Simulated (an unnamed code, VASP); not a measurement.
# Cross-check of Pt8C (C/Pt(111)) between VASP and the unnamed code, part 2 of 3

One calculation is typed for both programs; each brings its own data sets. How far apart do they land? Of the first pair: The structure shown is the start of the unnamed-code relaxation below; VASP solves that cell, so the two are compared at the walk's first step.

VASP 6.6.1 and the unnamed code.

So far: Set-up; the unnamed code: relaxation, PBE.

**3. VASP: single point, PBE, start cell, pair 1**

Level of this step: PBE; plane waves and PAW (Pt, C) (VASP).

The same cell, functional, mesh and smearing now go to VASP, with its own data sets.

Lines of VASP's logs that name or quote its potential files are left out.

File INCAR:

```
SYSTEM = Pt8C
PREC = Accurate
ENCUT = 520
EDIFF = 1E-06
NELM = 120
ISMEAR = -1
SIGMA = 0.1
LREAL = .FALSE.
ALGO = Normal
GGA = PE
NBANDS = 104
LASPH = .TRUE.
LORBIT = 11
LWAVE = .FALSE.
LCHARG = .FALSE.
ISIF = 2
LDIPOL = .TRUE.
IDIPOL = 3
DIPOL = 0.5 0.5 0.492
LVHAR = .TRUE.
GGA_COMPAT = .FALSE.
NELMDL = -8
KPAR = 4
```

File POSCAR:

```
Pt8C
1.0
    5.5437171645      0.0000000001      0.0000000000
    2.7718585822      4.8009998959      0.0000000000
    0.0000000000      0.0000000000     26.3905219343
Pt C
16 2
Direct
    0.9999999852      0.0000000000      0.3410315272
    0.1666666153      0.1666667397      0.4267900812
    0.3333333496      0.3333332711      0.5141881253
    0.9999999852      0.0000000000      0.6026750831
    0.9999999798      0.5000000108      0.3410315272
    0.1666666099      0.6666667506      0.4267900812
    0.3333333442      0.8333332820      0.5141881253
    0.9999999798      0.5000000108      0.6026750831
    0.4999999852      0.0000000000      0.3410315272
    0.6666666153      0.1666667397      0.4267900812
    0.8333333496      0.3333332711      0.5141881253
    0.4999999852      0.0000000000      0.6026750831
    0.4999999798      0.5000000108      0.3410315272
    0.6666666099      0.6666667506      0.4267900812
    0.8333333442      0.8333332820      0.5141881253
    0.4999999798      0.5000000108      0.6026750831
    0.1666666153      0.1666667397      0.6589684752
    0.6666666153      0.1666667397      0.6589684752
```

File KPOINTS:

```
Automatic mesh
0
Gamma
6 6 1
0 0 0
```

Potentials, in the order of the species: Pt and C (PBE family, release 64).

The run is started by

```bash
mpirun -np 4 vasp_std
```

Numbers of over 12 decimals in the logs are rounded to 6 here.

Log:

```text
[banner, memory and clock lines left out]
running    4 mpi-ranks, on    1 nodes
 distrk:  each k-point on    1 cores,    4 groups
 distr:  one band on    1 cores,    1 groups

 POSCAR found type information on POSCAR PtC
 POSCAR found :  2 types and      18 ions
|                                                                             |
|               ----> ADVICE to this user running VASP <----                  |
|                                                                             |
|     You have a (more or less) 'large supercell' and for larger cells it     |
|     might be more efficient to use real-space projection operators.         |
|     Therefore, try LREAL= Auto in the INCAR file.                           |
|     Mind: For very accurate calculation, you might also keep the            |
|     reciprocal projection scheme (i.e. LREAL=.FALSE.).                      |
|                                                                             |

 LDA part: xc-table for (Slater+PW92), standard interpolation
 POSCAR, INCAR and KPOINTS ok, starting setup
 FFT: planning ... GRIDC
 FFT: planning ... GRID_SOFT
 FFT: planning ... GRID
 WAVECAR not read
 entering main loop
       N       E                     dE             d eps       ncg     rms          rms(c)
DAV:   1     0.115190869024E+04    0.11519E+04   -0.74573E+04  2704   0.138E+03
DAV:   2    -0.296462056256E+02   -0.11816E+04   -0.10910E+04  3232   0.284E+02
DAV:   3    -0.113136830510E+03   -0.83491E+02   -0.76600E+02  3224   0.693E+01
DAV:   4    -0.116645047743E+03   -0.35082E+01   -0.34016E+01  3592   0.141E+01
DAV:   5    -0.116733452984E+03   -0.88405E-01   -0.88115E-01  3304   0.227E+00
DAV:   6    -0.116737367925E+03   -0.39149E-02   -0.39133E-02  3672   0.438E-01
DAV:   7    -0.116737499411E+03   -0.13149E-03   -0.13146E-03  3368   0.761E-02
DAV:   8    -0.116737505090E+03   -0.56786E-05   -0.56785E-05  3496   0.143E-02    0.476E+01
DAV:   9    -0.121263387159E+03   -0.45259E+01   -0.42023E+01  3776   0.333E+01    0.397E+01
DAV:  10    -0.193854666050E+03   -0.72591E+02   -0.20019E+02  4160   0.825E+01    0.836E+01
DAV:  11    -0.128151165732E+03    0.65704E+02   -0.77076E+01  3384   0.337E+01    0.444E+01
DAV:  12    -0.165361744712E+03   -0.37211E+02   -0.91736E+01  3280   0.582E+01    0.621E+01
DAV:  13    -0.133637289729E+03    0.31724E+02   -0.17103E+02  3800   0.530E+01    0.414E+01
DAV:  14    -0.113398419586E+03    0.20239E+02   -0.57715E+01  3288   0.238E+01    0.200E+01
[...]
DAV:  35    -0.106807539123E+03    0.32301E-05   -0.13815E-05  2992   0.169E-02    0.145E-02
DAV:  36    -0.106807544051E+03   -0.49279E-05   -0.23808E-06  1936   0.648E-03    0.928E-03
DAV:  37    -0.106807549522E+03   -0.54707E-05   -0.57274E-07  1792   0.302E-03    0.752E-03
DAV:  38    -0.106807557886E+03   -0.83645E-05   -0.14303E-06  1992   0.423E-03    0.402E-03
DAV:  39    -0.106807560621E+03   -0.27351E-05   -0.29296E-07  1856   0.168E-03    0.283E-03
DAV:  40    -0.106807562507E+03   -0.18855E-05   -0.12236E-07  1696   0.115E-03    0.160E-03
DAV:  41    -0.106807563720E+03   -0.12128E-05   -0.13326E-07  1736   0.142E-03    0.742E-04
DAV:  42    -0.106807564479E+03   -0.75974E-06   -0.38263E-08  1632   0.505E-04
   1 F= -.10680756E+03 E0= -.10642226E+03  d E =-.770610E+00
```

From OUTCAR (step 3):

```text
ion  position               nearest neighbor table
   1  1.000  0.000  0.341-   6 2.77  13 2.77   5 2.77   9 2.77   9 2.77  13 2.77   5 2.77   2 2.77
                            10 2.77
   2  0.167  0.167  0.427-   5 2.77   6 2.77  14 2.77  10 2.77  10 2.77  14 2.77   6 2.77   1 2.77
                             9 2.77  11 2.81   3 2.81   7 2.81
   3  0.333  0.333  0.514-   7 2.77  15 2.77  11 2.77  11 2.77  15 2.77   7 2.77  10 2.81   2 2.81
                             6 2.81  12 2.83   8 2.83  16 2.83
   4  1.000  0.000  0.603-  17 2.18  18 2.18  16 2.77   8 2.77  12 2.77  12 2.77  16 2.77   8 2.77
                            11 2.83   7 2.83  15 2.83
   5  1.000  0.500  0.341-   2 2.77   9 2.77   1 2.77  13 2.77  13 2.77   9 2.77   1 2.77  14 2.77
                             6 2.77
   6  0.167  0.667  0.427-   1 2.77   2 2.77  10 2.77  14 2.77  14 2.77  10 2.77   2 2.77  13 2.77
                             5 2.77  15 2.81   7 2.81   3 2.81
   7  0.333  0.833  0.514-   3 2.77  11 2.77  15 2.77  15 2.77  11 2.77   3 2.77  14 2.81   6 2.81
                             2 2.81  16 2.83   4 2.83  12 2.83
   8  1.000  0.500  0.603-  17 2.18  12 2.77   4 2.77  16 2.77  16 2.77  12 2.77   4 2.77  15 2.83
                             3 2.83  11 2.83
   9  0.500  0.000  0.341-  14 2.77   5 2.77  13 2.77   1 2.77   1 2.77   5 2.77  13 2.77  10 2.77
                             2 2.77
  10  0.667  0.167  0.427-  13 2.77  14 2.77   6 2.77   2 2.77   2 2.77   6 2.77  14 2.77   9 2.77
                             1 2.77   3 2.81  11 2.81  15 2.81
  11  0.833  0.333  0.514-  15 2.77   7 2.77   3 2.77   3 2.77   7 2.77  15 2.77   2 2.81  10 2.81
                            14 2.81   4 2.83  16 2.83   8 2.83
  12  0.500  0.000  0.603-  18 2.18  17 2.18   8 2.77  16 2.77   4 2.77   4 2.77   8 2.77  16 2.77
                             3 2.83  15 2.83   7 2.83
  13  0.500  0.500  0.341-  10 2.77   1 2.77   9 2.77   5 2.77   5 2.77   1 2.77   9 2.77   6 2.77
                            14 2.77
  14  0.667  0.667  0.427-   9 2.77  10 2.77   2 2.77   6 2.77   6 2.77   2 2.77  10 2.77   5 2.77
                            13 2.77   7 2.81  15 2.81  11 2.81
  15  0.833  0.833  0.514-  11 2.77   3 2.77   7 2.77   7 2.77   3 2.77  11 2.77   6 2.81  14 2.81
                            10 2.81   8 2.83  12 2.83   4 2.83
  16  0.500  0.500  0.603-  18 2.18   4 2.77  12 2.77   8 2.77   8 2.77   4 2.77  12 2.77   7 2.83
                            11 2.83   3 2.83
  17  0.167  0.167  0.659-   8 2.18   4 2.18  12 2.18
  18  0.667  0.167  0.659-  16 2.18  12 2.18   4 2.18

  LATTYP: Found a hexagonal cell.
 ALAT       =     5.5437171645
 C/A-ratio  =     4.7604380150

 Subroutine GETGRP returns: Found  2 space group operations
 (whereof  2 operations were pure point group operations)

The static configuration has the point symmetry C_1h.

 Found     13 irreducible k-points:

   k-points           NKPTS =     13   k-points in BZ     NKDIM =     13   number of bands    NBANDS=    104

   dimension x,y,z NGX =    42 NGY =   42 NGZ =  196
   dimension x,y,z NGXF=    84 NGYF=   84 NGZF=  392

   ENCUT  =  520.0 eV  38.22 Ry    6.18 a.u.  10.31 10.31 49.07*2*pi/ulx,y,z

   NELECT =     168.0000    total number of electrons

 k-points in reciprocal lattice and weights: Automatic mesh
   0.00000000  0.00000000  0.00000000       0.028
   0.16666667  0.00000000  0.00000000       0.111
   0.00000000  0.16666667  0.00000000       0.056
   0.33333333 -0.00000000  0.00000000       0.111
   0.00000000  0.33333333  0.00000000       0.056
   0.50000000  0.00000000  0.00000000       0.056
   0.00000000  0.50000000  0.00000000       0.028
   0.33333333  0.16666667  0.00000000       0.056
   0.16666667  0.33333333  0.00000000       0.111
   0.50000000  0.16666667  0.00000000       0.111
   0.33333333  0.50000000  0.00000000       0.111
  -0.16666667  0.33333333  0.00000000       0.111
  -0.33333333  0.33333333  0.00000000       0.056

 dipolmoment           0.000000      0.000000      0.102003 electrons x Angstroem

 average (electrostatic) potential at core
       1 -73.5271       2 -73.9460       3 -73.9608       4 -74.4775       5 -73.5360
       6 -73.9235       7 -73.8473       8 -73.8943       9 -73.5271      10 -73.9460
      11 -73.9608      12 -74.4775      13 -73.5360      14 -73.9235      15 -73.8473
      16 -73.8943      17 -55.7846      18 -55.7846

 E-fermi :   0.1542

 k-point     1 :       0.0000    0.0000    0.0000
  band No.  band energies     occupation
    ...
     74       0.0304      1.55031
     75       0.0601      1.43823
     76       0.1729      0.90665
     77       0.2025      0.76294
     78       0.2227      0.67018
     79       0.3337      0.28484
     80       0.3372      0.27626
     81       0.3415      0.26635
     82       0.3415      0.26621
     83       0.4594      0.09018
    ...

 k-point     2 :       0.1667    0.0000    0.0000
  band No.  band energies     occupation
    ...
     79       0.0227      1.57661
     80       0.0365      1.52874
     81       0.0508      1.47525
     82       0.0813      1.34880
     83       0.2313      0.63235
     84       0.3518      0.24330
     85       0.3554      0.23571
     86       0.4497      0.09892
     87       0.6045      0.02190
     88       0.6440      0.01481
    ...

 k-point     3 :       0.0000    0.1667    0.0000
  band No.  band energies     occupation
    ...
     79       0.0578      1.44761
     80       0.0583      1.44559
     81       0.0788      1.35991
     82       0.0885      1.31693
     83       0.2406      0.59289
     84       0.3314      0.29053
     85       0.3628      0.22084
     86       0.3686      0.20977
     87       0.4522      0.09665
     88       0.5747      0.02937
    ...

  Total       -2.0388897     -6.5855116      0.3199852      0.0000000      1.5662025     -0.0000000
  in kB       -4.6507561    -15.0217096      0.7298938      0.0000000      3.5725455     -0.0000000
  external PRESSURE =      -6.3141906 kB  Pullay stress =       0.0000000 kB

  energy-cutoff  :      520.00
  volume of cell :      702.39
      direct lattice vectors                 reciprocal lattice vectors
     5.543717165  0.000000000  0.000000000     0.180384383 -0.104144972  0.000000000
     2.771858582  4.800999896  0.000000000    -0.000000000  0.208289944  0.000000000
     0.000000000  0.000000000 26.390521934     0.000000000  0.000000000  0.037892392

 POSITION                                       TOTAL-FORCE (eV/Angst)
 -----------------------------------------------------------------------------------
      5.54372      0.00000      9.00000         0.000000     -0.014816     -0.515438
      1.38593      0.80017     11.26321        -0.000000      0.026424      0.346122
      2.77186      1.60033     13.56969        -0.000000      0.098376     -0.363386
      5.54372      0.00000     15.90491        -0.000000      0.307590      2.366482
      6.92965      2.40050      9.00000        -0.000000      0.016338     -0.522194
      2.77186      3.20067     11.26321         0.000000     -0.011571      0.342913
      4.15779      4.00083     13.56969         0.000000     -0.068986     -0.076961
      6.92965      2.40050     15.90491         0.000000     -0.980207      1.601246
      2.77186      0.00000      9.00000         0.000000     -0.014816     -0.515438
      4.15779      0.80017     11.26321        -0.000000      0.026424      0.346122
      5.54372      1.60033     13.56969        -0.000000      0.098376     -0.363386
      2.77186      0.00000     15.90491        -0.000000      0.307590      2.366482
      4.15779      2.40050      9.00000        -0.000000      0.016338     -0.522194
      5.54372      3.20067     11.26321         0.000000     -0.011571      0.342913
      6.92965      4.00083     13.56969         0.000000     -0.068986     -0.076961
      4.15779      2.40050     15.90491         0.000000     -0.980207      1.601246
      1.38593      0.80017     17.39052        -0.000000      0.626852     -3.178783
      4.15779      0.80017     17.39052        -0.000000      0.626852     -3.178783
 -----------------------------------------------------------------------------------
    total drift:                                0.000313      0.000011      0.000170

  FREE ENERGIE OF THE ION-ELECTRON SYSTEM (eV)
  ---------------------------------------------------
  free  energy   TOTEN  =      -106.8075644794 eV

  energy  without entropy=     -106.0369544022  energy(sigma->0) =     -106.42225944

 vacuum level on the upper side and lower side of the slab         6.552         5.859

 total charge
# of ion       s       p       d       tot
------------------------------------------
    1        0.640   0.474   8.012   9.126
    2        0.625   0.591   8.040   9.256
    3        0.620   0.583   8.033   9.236
    4        0.659   0.646   8.009   9.314
    5        0.638   0.475   8.011   9.123
    6        0.624   0.590   8.044   9.258
    7        0.637   0.578   8.060   9.275
    8        0.634   0.544   8.047   9.224
    9        0.640   0.474   8.012   9.126
   10        0.625   0.591   8.040   9.256
   11        0.620   0.583   8.033   9.236
   12        0.659   0.646   8.009   9.314
   13        0.638   0.475   8.011   9.123
   14        0.624   0.590   8.044   9.258
   15        0.637   0.578   8.060   9.275
   16        0.634   0.544   8.047   9.224
   17        0.996   1.093   0.000   2.089
   18        0.996   1.093   0.000   2.089
--------------------------------------------------
tot         12.142  11.147 128.512 151.801

[... 3 further parts left out ...]
```

**4. Differences**

Known differences besides the potentials themselves: the data sets hold 296 valence electrons in the unnamed code (on its PAW soft_1 files) and 168 in VASP; the cutoff is 420 eV in the unnamed code and 520 eV in VASP. Total energies have different zeros and are not compared.

Forces on 7 of the 18 atoms, those with the largest forces and the largest differences (eV/Å; atoms numbered as in POSCAR):

```
atom       unnamed x, y, z          VASP x, y, z
 Pt4   0.000, 0.316, 2.400   0.000, 0.308, 2.366
 Pt5  0.000, 0.017, -0.543  0.000, 0.016, -0.522
 Pt8  0.000, -0.995, 1.631  0.000, -0.980, 1.601
Pt12   0.000, 0.316, 2.400   0.000, 0.308, 2.366
Pt16  0.000, -0.995, 1.631  0.000, -0.980, 1.601
 C17  0.000, 0.633, -3.206  0.000, 0.627, -3.179
 C18  0.000, 0.633, -3.206  0.000, 0.627, -3.179
```

The forces differ by 12 meV/Å r.m.s., which is 1.4 % of the r.m.s. force of 0.874 eV/Å (both taken over all components). Where the cell holds vacuum, a pressure given here is an average over it and none of the material.

**5. The unnamed code: relaxation, PBE**

This run makes the geometry at which the two programs are then compared.

The structure compared here is the end of the unnamed-code relaxation.

This is the run of step 2 again, met here at its other cell.

(Continued in part 3 of 3.)

[Lines on the potential files, build, host, timing and source positions are cut from VASP's logs without a mark.]

[Logs are printed without paths, hosts, clocks, repeated set-up lines and the standing remarks that a program may print on its own settings, such as how far it seeks lower states.]

[Hosts, paths, dates, database ids (printed as entryN), source tags and the programs' standing remarks are cut or masked in the printed files.]

[VASP runs that did not converge can be left out without a line of their own.]
